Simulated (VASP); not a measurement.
Computed with PBE GGA, VASP's PBE PAW potentials (set 64) (plane waves; VASP).

VASP ran on this input.

File POSCAR:
```
Ni3Si
49.37360
  0.0710906233   0.0000000000   0.0000000000
  0.0000000000   0.1005373317   0.0000000000
  0.0000000000   0.0000000000   0.5000000000
Si Ni
4 12
Cartesian
  0.0000000000   0.0790017326   0.1871650000
  0.0000000000   0.0287330667   0.2374325000
  0.0000000000   0.0790017326   0.2877025000
  0.0000000000   0.0287330667   0.3379700000
  0.0355453117   0.0538673996   0.1620300000
  0.0355453117   0.0035987338   0.1620300000
  0.0000000000   0.0287330667   0.1871650000
  0.0355453117   0.0035987338   0.2122995000
  0.0355453117   0.0538673996   0.2122995000
  0.0000000000   0.0790017326   0.2374325000
  0.0355453117   0.0538673996   0.2625675000
  0.0355453117   0.0035987338   0.2625675000
  0.0000000000   0.0287330667   0.2877025000
  0.0355453117   0.0035987338   0.3128350000
  0.0355453117   0.0538673996   0.3128350000
  0.0000000000   0.0790017326   0.3379700000
```

INCAR:
```
ALGO = Normal
EDIFF = 1E-6
ENCUT = 300
GGA = PE
ISIF = 2
ISMEAR = 1
LASPH = .TRUE.
LCHARG = .FALSE.
LMAXMIX = 4
LREAL = Auto
LWAVE = .FALSE.
NELM = 100
PREC = Accurate
SIGMA = 0.8
SYSTEM = Ni3Si
```

### KPOINTS
```
Regular mesh
0
gamma
  8 6 1
```

POTCAR, in this order: Si Ni (PBE.64 set). Program: vasp_std.

The resulting files:

**OUTCAR**
```
 ion  position               nearest neighbor table
   1  0.000  0.786  0.374-  10 2.48   7 2.48   7 2.48   8 2.48   9 2.48   8 2.48   9 2.48   5 2.48
                             6 2.48   6 2.48   5 2.48
   2  0.000  0.286  0.475-   7 2.48   8 2.48   9 2.48   8 2.48   9 2.48  10 2.48  10 2.48  12 2.48
                            11 2.48  11 2.48  12 2.48  13 2.48
   3  0.000  0.786  0.575-  16 2.48  15 2.48  14 2.48  14 2.48  15 2.48  13 2.48  13 2.48  11 2.48
                            12 2.48  12 2.48  11 2.48  10 2.48
   4  0.000  0.286  0.676-  13 2.48  16 2.48  16 2.48  14 2.48  15 2.48  14 2.48  15 2.48
   5  0.500  0.536  0.324-   6 2.48   6 2.48   7 2.48   1 2.48   1 2.48   7 2.48   9 2.48
   6  0.500  0.036  0.324-   5 2.48   5 2.48   7 2.48   1 2.48   1 2.48   7 2.48   8 2.48
   7  0.000  0.286  0.374-   2 2.48   1 2.48   1 2.48   9 2.48   8 2.48   8 2.48   9 2.48   5 2.48
                             6 2.48   6 2.48   5 2.48
   8  0.500  0.036  0.425-   2 2.48  10 2.48   2 2.48  10 2.48  12 2.48   9 2.48   9 2.48   1 2.48
                             1 2.48   7 2.48   7 2.48   6 2.48
   9  0.500  0.536  0.425-   2 2.48  10 2.48   2 2.48  10 2.48  11 2.48   8 2.48   8 2.48   1 2.48
                             1 2.48   7 2.48   7 2.48   5 2.48
  10  0.000  0.786  0.475-   1 2.48   8 2.48   9 2.48   8 2.48   9 2.48   2 2.48   2 2.48  12 2.48
                            11 2.48  11 2.48  12 2.48   3 2.48
  11  0.500  0.536  0.525-  15 2.48   9 2.48  12 2.48  12 2.48  10 2.48   2 2.48   2 2.48  10 2.48
                             3 2.48   3 2.48  13 2.48  13 2.48
  12  0.500  0.036  0.525-  14 2.48   8 2.48  11 2.48  11 2.48  10 2.48   2 2.48   2 2.48  10 2.48
                             3 2.48   3 2.48  13 2.48  13 2.48
  13  0.000  0.286  0.575-   4 2.48  14 2.48  15 2.48  14 2.48  15 2.48   3 2.48   3 2.48  11 2.48
                            12 2.48  12 2.48  11 2.48   2 2.48
  14  0.500  0.036  0.626-  12 2.48   3 2.48  13 2.48   3 2.48  13 2.48  15 2.48  15 2.48  16 2.48
...
```

**OSZICAR**
```
       N       E                     dE             d eps       ncg     rms          rms(c)
DAV:   1     0.824630690059E+03    0.82463E+03   -0.44495E+04  3280   0.118E+03
DAV:   2    -0.292671333529E+02   -0.85390E+03   -0.82591E+03  3328   0.332E+02
DAV:   3    -0.100974153805E+03   -0.71707E+02   -0.68335E+02  3533   0.130E+02
DAV:   4    -0.103605941725E+03   -0.26318E+01   -0.25959E+01  3662   0.237E+01
DAV:   5    -0.103710908584E+03   -0.10497E+00   -0.10482E+00  4232   0.408E+00    0.370E+01
DAV:   6    -0.112872768827E+03   -0.91619E+01   -0.25743E+02  3855   0.165E+02    0.462E+01
DAV:   7    -0.101507664264E+03    0.11365E+02   -0.10857E+02  3957   0.152E+02    0.411E+01
DAV:   8    -0.115693739990E+03   -0.14186E+02   -0.87768E+01  4792   0.136E+02    0.619E+01
DAV:   9    -0.994420586308E+02    0.16252E+02   -0.90937E+01  4900   0.745E+01    0.321E+01
DAV:  10    -0.928958312144E+02    0.65462E+01   -0.28002E+01  5341   0.807E+01    0.229E+01
DAV:  11    -0.902793460026E+02    0.26165E+01   -0.17014E+01  5045   0.578E+01    0.157E+01
DAV:  12    -0.906031944766E+02   -0.32385E+00   -0.13280E+01  4600   0.549E+01    0.152E+01
DAV:  13    -0.899745256798E+02    0.62867E+00   -0.84615E+00  4288   0.417E+01    0.134E+01
DAV:  14    -0.898923683255E+02    0.82157E-01   -0.61148E+00  4261   0.275E+01    0.102E+01
DAV:  15    -0.896162380846E+02    0.27613E+00   -0.36418E+00  4239   0.230E+01    0.849E+00
DAV:  16    -0.895042961142E+02    0.11194E+00   -0.10012E+00  4165   0.161E+01    0.666E+00
DAV:  17    -0.894618715661E+02    0.42425E-01   -0.24250E-01  4342   0.566E+00    0.596E+00
DAV:  18    -0.894382594235E+02    0.23612E-01   -0.26939E-01  4454   0.876E+00    0.558E+00
DAV:  19    -0.892718554892E+02    0.16640E+00   -0.47358E-01  4638   0.861E+00    0.181E+00
DAV:  20    -0.892757504837E+02   -0.38950E-02   -0.85968E-02  3921   0.368E+00    0.174E+00
DAV:  21    -0.892649224796E+02    0.10828E-01   -0.40938E-02  4499   0.231E+00    0.868E-01
DAV:  22    -0.892617902237E+02    0.31323E-02   -0.11653E-02  4815   0.133E+00    0.494E-01
DAV:  23    -0.892607383766E+02    0.10518E-02   -0.45485E-03  4003   0.842E-01    0.233E-01
DAV:  24    -0.892607960910E+02   -0.57714E-04   -0.11834E-03  3889   0.264E-01    0.216E-01
DAV:  25    -0.892607475401E+02    0.48551E-04   -0.64961E-04  4137   0.292E-01    0.109E-01
DAV:  26    -0.892609411473E+02   -0.19361E-03   -0.34296E-04  4613   0.203E-01    0.755E-02
DAV:  27    -0.892610949930E+02   -0.15385E-03   -0.16839E-04  3420   0.106E-01    0.581E-02
DAV:  28    -0.892611559643E+02   -0.60971E-04   -0.49895E-05  3931   0.733E-02    0.339E-02
DAV:  29    -0.892612621187E+02   -0.10615E-03   -0.36300E-05  4282   0.666E-02    0.343E-02
DAV:  30    -0.892613076282E+02   -0.45509E-04   -0.28279E-05  3869   0.568E-02    0.219E-02
DAV:  31    -0.892613659951E+02   -0.58367E-04   -0.16249E-05  4036   0.389E-02    0.833E-03
DAV:  32    -0.892613821693E+02   -0.16174E-04   -0.61834E-06  3113   0.271E-02    0.949E-03
DAV:  33    -0.892613983680E+02   -0.16199E-04   -0.24319E-06  2319   0.145E-02    0.639E-03
DAV:  34    -0.892614141469E+02   -0.15779E-04   -0.10134E-06  2062   0.122E-02    0.590E-03
DAV:  35    -0.892614225248E+02   -0.83779E-05   -0.59540E-07  1998   0.718E-03    0.570E-03
DAV:  36    -0.892614304820E+02   -0.79572E-05   -0.47260E-07  2011   0.764E-03    0.297E-03
DAV:  37    -0.892614387048E+02   -0.82228E-05   -0.35452E-07  2014   0.481E-03    0.188E-03
DAV:  38    -0.892614408881E+02   -0.21833E-05   -0.19248E-07  1935   0.404E-03    0.969E-04
DAV:  39    -0.892614425351E+02   -0.16471E-05   -0.14009E-07  1909   0.286E-03    0.126E-03
DAV:  40    -0.892614427056E+02   -0.17042E-06   -0.34239E-08  1829   0.118E-03
   1 F= -.89261443E+02 E0= -.89551957E+02  d E =0.871544E+00
```

### OUTCAR
```
------------------------ aborting loop because EDIFF is reached ----------------------------------------
  FORCE on cell =-STRESS in cart. coord.  units (eV):
  Direction    XX          YY          ZZ          XY          YZ          ZX
  --------------------------------------------------------------------------------------
  Total       -7.1610035     -9.9568397     -5.7572264      0.0000000      0.0000000      0.0000000
  in kB      -26.6741387    -37.0883945    -21.4451866      0.0000000      0.0000000      0.0000000
  external PRESSURE =     -28.4025732 kB  Pullay stress =       0.0000000 kB
  volume of cell :      430.12
      direct lattice vectors                 reciprocal lattice vectors
     3.510000000  0.000000000  0.000000000     0.284900285  0.000000000  0.000000000
     0.000000000  4.963890000  0.000000000     0.000000000  0.201454907  0.000000000
     0.000000000  0.000000000 24.686800000     0.000000000  0.000000000  0.040507478
 POSITION                                       TOTAL-FORCE (eV/Angst)
 -----------------------------------------------------------------------------------
      0.00000      3.90060      9.24101         0.000000     -0.000000     -0.594851
      0.00000      1.41865     11.72290         0.000000     -0.000000     -0.100151
      0.00000      3.90060     14.20491         0.000000     -0.000000      0.125750
      0.00000      1.41865     16.68680         0.000000     -0.000000     -1.162882
      1.75500      2.65963      8.00000         0.000000      0.381904      0.722475
      1.75500      0.17768      8.00000         0.000000     -0.381904      0.722475
      0.00000      1.41865      9.24101         0.000000     -0.000000     -0.340808
      1.75500      0.17768     10.48199         0.000000     -0.030384     -0.099421
      1.75500      2.65963     10.48199         0.000000      0.030384     -0.099421
      0.00000      3.90060     11.72290         0.000000     -0.000000     -0.096042
      1.75500      2.65963     12.96390         0.000000     -0.007128      0.033188
      1.75500      0.17768     12.96390         0.000000      0.007128      0.033188
      0.00000      1.41865     14.20491         0.000000     -0.000000     -0.053716
      1.75500      0.17768     15.44579         0.000000      0.033349      0.643482
      1.75500      2.65963     15.44579         0.000000     -0.033349      0.643482
      0.00000      3.90060     16.68680         0.000000     -0.000000     -0.376748
 -----------------------------------------------------------------------------------
    total drift:                               -0.000000      0.000091     -0.000232
  FREE ENERGIE OF THE ION-ELECTRON SYSTEM (eV)
  ---------------------------------------------------
  free  energy   TOTEN  =       -89.2614427056 eV

  energy  without entropy=      -90.1329870751  energy(sigma->0) =      -89.55195750
```
(Selected blocks of OUTCAR.)

OUTCAR:
```
 val. band max:        1.6234970635   @ k =   0.1250   0.1667   0.0000

 cond. band min:       1.6517828546   @ k =   0.2500   0.1667   0.0000


 Fermi energy:         1.6377359873

 k-point     1 :       0.0000    0.0000    0.0000
  band No.  band energies     occupation
      1      -9.9908      2.00000
      2      -9.0463      2.00000
      3      -7.7499      2.00000
      4      -6.6664      2.00000
      5      -4.2380      2.00000
      6      -4.0901      2.00000
      7      -3.5683      2.00000
      8      -3.5242      2.00000
      9      -3.1269      2.00000
     10      -2.9974      2.00000
     11      -2.7573      2.00000
     12      -2.3089      2.00000
     13      -2.2862      2.00000
     14      -2.0843      2.00000
     15      -2.0638      2.00000
     16      -1.9427      2.00000
     17      -1.9413      2.00000
     18      -1.7881      2.00000
     19      -1.7471      2.00000
     20      -1.6719      2.00000
     21      -1.5252      2.00000
     22      -1.4538      2.00000
     23      -1.3767      2.00000
     24      -1.3333      2.00000
     25      -1.2998      2.00000
     26      -1.1368      2.00001
     27      -0.9250      2.00006
     28      -0.8563      2.00010
     29      -0.8446      2.00010
     30      -0.8437      2.00010
     31      -0.5169      2.00094
     32      -0.4994      2.00104
     33      -0.3203      2.00292
     34      -0.2605      2.00401
     35      -0.2463      2.00432
     36      -0.2059      2.00530
     37      -0.0448      2.01130
     38       0.0227      2.01504
     39       0.0872      2.01942
     40       0.1099      2.02116
     41       0.1811      2.02729
     42       0.1858      2.02773
     43       0.2504      2.03417
     44       0.2704      2.03630
     45       0.2806      2.03741
     46       0.3017      2.03975
     47       0.3876      2.04959
     48       0.4322      2.05468
     49       0.5470      2.06605
     50       0.5589      2.06694
     51       0.6862      2.07051
...
```

At this cut-off the stress carries a Pulay error, which pulls relaxed volumes low. The cell holds a wide vacuum, so values per volume refer to the whole cell.

The smearing width of 0.8 eV is far too wide for reliable energies and forces: free energy and energy without entropy differ by 0.87 eV, and some occupations exceed 2. The slab is a metal, so the printed band edges are only levels on either side of the Fermi energy, not a gap.

The cell is an unrelaxed slab with vacuum, built from a generated L1₂ structure. The run is not spin-polarised, so no magnetic state was tried.
